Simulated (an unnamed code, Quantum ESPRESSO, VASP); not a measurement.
HfCo (P1, 2 atoms in the cell) computed with different codes at matched settings

Self-consistent single point, at a second geometry (lattice scaled by 0.98). First geometry:

```
HfCo
1.0
    3.16315     0.00000     0.00000
    0.00000     3.16315     0.00000
    0.00000     0.00000     3.16315
Hf Co
1 1
Direct
  0.01533   0.99063   0.01270
  0.48467   0.50937   0.48730
```
Moments meant for the start (each program seeds them in its own way; μB, in the order of the atoms Hf Co): 0.0 3.0.

Shared settings, as the unnamed code writes them: kpoints.mp_grid.grid = 6 6 6; scf.occupations.method = gaussian; scf.occupations.width = 0.136 eV. Potentials and cutoffs stand in the table.

```json
[
 {"code": "Quantum ESPRESSO", "model": "LDA (PZ), GBRV 1.5 ultrasoft (LDA) pseudopotentials", "ΔF from the first geometry (meV/atom)": "-46.6", "pressure (GPa)": "-3.26", "largest force (eV/Å)": "0.540", "cutoff": "50 Ry"},
 {"code": "VASP", "model": "LDA (PZ), VASP's LDA PAW potentials (set 64)", "ΔF from the first geometry (meV/atom)": "-48.3", "pressure (GPa)": "-3.61", "largest force (eV/Å)": "0.520", "cutoff": "300 eV"},
 {"code": "unnamed code", "model": "LDA (PW92), PAW files made with PBE", "ΔF from the first geometry (meV/atom)": "-45.9", "pressure (GPa)": "-2.88", "largest force (eV/Å)": "0.543", "cutoff": "420 eV"}
]
```

On the unnamed code's run: spin-orbit coupling is off. The starting moments vanished: the run ended non-magnetic, which need not be the lowest state. The program warned that a starting moment was not kept.

The spread over the programs that give each value: ΔF from the first geometry within 2.4 meV/atom; pressure within 0.73 GPa; largest force within 0.023 eV/Å.

The unnamed code's pressure is given at a fixed set of plane waves, as the other plane-wave codes print theirs; with its correction for the finite basis it is -2.81 GPa. The same LDA comes in different parametrisations, which differ slightly.

The shared mesh is coarse (it stands for a supercell whose shortest vector is 19 Å), so the values are not converged in it.

VASP's run is marked for a possible Pulay error in its stress at this cutoff; no cutoff test was made.

The starting cell comes from a database of computed structures (which also holds hypothetical and non-ambient phases and stackings), without a prior relaxation at this level. Its atoms were displaced at random from the sites of space group no. 221. For this run, on top of that: lattice scaled by 0.98.

Left out of this page: ABINIT (with a known weakness of the program); GPAW, Elk and SIESTA (not drawn, or without a comparable value).

Keys are those of the unnamed code.
